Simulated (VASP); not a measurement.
Calculation: LDA (Ceperley-Alder, Perdew-Zunger), VASP's LDA PAW potentials (set 64) (plane waves; VASP).

A VASP calculation is set up with these files.

### INCAR
```
ALGO = Normal
EDIFF = 1E-7
ENCUT = 400
ICHARG = 11
ISMEAR = 0
LASPH = T
LCHARG = F
LMAXMIX = 4
LORBIT = 11
LREAL = F
LWAVE = F
NELM = 100
PREC = Accurate
SIGMA = 0.05
SYSTEM = Mo3Si
```

File POSCAR:
```
Mo3Si
1
    4.8354594597     0.0000000000     0.0000000000
    0.0000000000     4.8354594597     0.0000000000
    0.0000000000     0.0000000000     4.8354594597
Si Mo
2 6
Direct
  0.5000000000   0.5000000000   0.5000000000
  0.0000000000   0.0000000000   0.0000000000
  0.2500000000   0.0000000000   0.5000000000
  0.5000000000   0.2500000000   0.0000000000
  0.5000000000   0.7500000000   0.0000000000
  0.7500000000   0.0000000000   0.5000000000
  0.0000000000   0.5000000000   0.7500000000
  0.0000000000   0.5000000000   0.2500000000
```

KPOINTS:
```
k-points along high-symmetry lines
15
Line-mode
Reciprocal
  0.000000   0.000000   0.000000 ! GAMMA
  0.000000   0.500000   0.000000 ! X

  0.000000   0.500000   0.000000 ! X
  0.500000   0.500000   0.000000 ! M

  0.500000   0.500000   0.000000 ! M
  0.000000   0.000000   0.000000 ! GAMMA

  0.000000   0.000000   0.000000 ! GAMMA
  0.500000   0.500000   0.500000 ! R

  0.500000   0.500000   0.500000 ! R
  0.000000   0.500000   0.000000 ! X

  0.500000   0.500000   0.500000 ! R
  0.500000   0.500000   0.000000 ! M
```

POTCAR, in this order: Si Mo_sv (LDA.64 set). Program: vasp_std. Read from the step before: CHGCAR.

The resulting files:

OUTCAR:
```
 ion  position               nearest neighbor table
   1  0.500  0.500  0.500-   3 2.70   4 2.70   5 2.70   6 2.70   7 2.70   8 2.70   4 2.70   5 2.70
                             3 2.70   6 2.70   7 2.70   8 2.70
   2  0.000  0.000  0.000-   3 2.70   4 2.70   5 2.70   6 2.70   7 2.70   8 2.70   3 2.70   6 2.70
                             7 2.70   8 2.70   4 2.70   5 2.70
   3  0.250  0.000  0.500-   6 2.42   6 2.42   1 2.70   2 2.70   1 2.70   2 2.70   8 2.96   7 2.96
                             8 2.96   7 2.96   4 2.96   5 2.96   4 2.96   5 2.96
   4  0.500  0.250  0.000-   5 2.42   5 2.42   1 2.70   1 2.70   2 2.70   2 2.70   8 2.96   7 2.96
                             7 2.96   8 2.96   6 2.96   3 2.96   3 2.96   6 2.96
   5  0.500  0.750  0.000-   4 2.42   4 2.42   1 2.70   1 2.70   2 2.70   2 2.70   8 2.96   7 2.96
                             7 2.96   8 2.96   6 2.96   3 2.96   3 2.96   6 2.96
   6  0.750  0.000  0.500-   3 2.42   3 2.42   1 2.70   2 2.70   1 2.70   2 2.70   8 2.96   7 2.96
                             8 2.96   7 2.96   5 2.96   4 2.96   4 2.96   5 2.96
   7  0.000  0.500  0.750-   8 2.42   8 2.42   1 2.70   2 2.70   2 2.70   1 2.70   3 2.96   4 2.96
                             5 2.96   3 2.96   6 2.96   6 2.96   4 2.96   5 2.96
   8  0.000  0.500  0.250-   7 2.42   7 2.42   1 2.70   2 2.70   2 2.70   1 2.70   3 2.96   4 2.96
                             5 2.96   3 2.96   6 2.96   6 2.96   4 2.96   5 2.96
  LATTYP: Found a simple cubic cell.
 ALAT       =     4.8354594597
 Subroutine PRICEL returns:
 Original cell was already a primitive cell.
 Subroutine GETGRP returns: Found 48 space group operations
The static configuration has the point symmetry T_h .
 The point group associated with its full space group is O_h .
The dynamic configuration has the point symmetry T_h .
 Subroutine INISYM returns: Found 48 space group operations
   k-points           NKPTS =     90   k-points in BZ     NKDIM =     90   number of bands    NBANDS=     55
   number of dos      NEDOS =    301   number of ions     NIONS =      8
   total plane-waves  NPLWV =  32768
   dimension x,y,z NGX =    32 NGY =   32 NGZ =   32
   dimension x,y,z NGXF=    64 NGYF=   64 NGZF=   64
   ions per type =               2   6
   PREC   = accura    normal or accurate (medium, high low for compatibility)
   ISTART =      0    job   : 0-new  1-cont  2-samecut
   ICHARG =     11    charge: 1-file 2-atom 10-const
   ISPIN  =      1    spin polarized calculation?
   LNONCOLLINEAR =      F non collinear calculations
   LSORBIT =      F    spin-orbit coupling
   INIWAV =      1    electr: 0-lowe 1-rand  2-diag
   ENCUT  =  400.0 eV  29.40 Ry    5.42 a.u.   7.89  7.89  7.89*2*pi/ulx,y,z
...
```

**OSZICAR**
```
       N       E                     dE             d eps       ncg     rms          rms(c)
DAV:   1     0.103648461897E+04    0.10365E+04   -0.48999E+04 10108   0.143E+03
DAV:   2    -0.398293252312E+02   -0.10763E+04   -0.10488E+04 10488   0.510E+02
DAV:   3    -0.867957300698E+02   -0.46966E+02   -0.45411E+02 12949   0.944E+01
DAV:   4    -0.878158809318E+02   -0.10202E+01   -0.10039E+01 12009   0.116E+01
DAV:   5    -0.878355679246E+02   -0.19687E-01   -0.19643E-01 11742   0.158E+00
DAV:   6    -0.878361467308E+02   -0.57881E-03   -0.57841E-03 12393   0.232E-01
DAV:   7    -0.878361619820E+02   -0.15251E-04   -0.15250E-04 11709   0.363E-02
DAV:   8    -0.878361624699E+02   -0.48792E-06   -0.48831E-06 10934   0.570E-03
DAV:   9    -0.878361624890E+02   -0.19079E-07   -0.19818E-07  8340   0.105E-03
   1 F= -.87836162E+02 E0= -.87834129E+02  d E =-.406782E-02
```

OUTCAR:
```
 val. band max:       13.1301645271   @ k =   0.5000   0.5000   0.0357

 cond. band min:      13.1416913609   @ k =   0.4643   0.5000   0.0000



 k-point     1 :       0.0000    0.0000    0.0000
  band No.  band energies     occupation
      1     -47.7542      2.00000
      2     -47.6173      2.00000
      3     -47.6173      2.00000
      4     -47.2403      2.00000
      5     -47.2403      2.00000
      6     -47.2403      2.00000
      7     -23.3163      2.00000
      8     -23.3163      2.00000
      9     -23.0881      2.00000
     10     -22.2090      2.00000
     11     -22.2090      2.00000
     12     -22.2090      2.00000
     13     -21.6478      2.00000
     14     -21.6478      2.00000
     15     -21.6478      2.00000
     16     -21.6115      2.00000
     17     -21.6115      2.00000
     18     -21.6115      2.00000
     19     -21.4689      2.00000
     20     -21.4689      2.00000
     21     -21.4689      2.00000
     22     -20.6665      2.00000
     23     -20.6665      2.00000
     24     -20.6665      2.00000
     25       2.5148      2.00000
     26       4.1279      2.00000
     27       7.5980      2.00000
     28       7.5980      2.00000
     29       7.5980      2.00000
     30       8.0848      2.00000
     31       8.0848      2.00000
     32       8.0848      2.00000
     33       8.4108      2.00000
     34       8.4108      2.00000
     35       8.8604      2.00000
     36      10.0433      2.00000
     37      10.1713      2.00000
     38      10.1713      2.00000
     39      10.1713      2.00000
     40      10.9267      2.00000
     41      10.9267      2.00000
     42      10.9267      2.00000
     43      11.5525      2.00000
     44      11.5525      2.00000
     45      14.4809      0.00000
     46      14.4809      0.00000
     47      14.4809      0.00000
     48      15.3616      0.00000
     49      15.6695      0.00000
     50      15.6706      0.00000
     51      15.9304      0.00000
     52      15.9339      0.00000
...
```

The density is held fixed in this step, so its total energy and stress have no physical meaning.

The compound is Mo3Si in the A15 structure. It was relaxed first. It is a metal: the "val. band max" and "cond. band min" in the log are only the levels just below and above the Fermi level among the k-points of the path, and their small distance is no band gap.
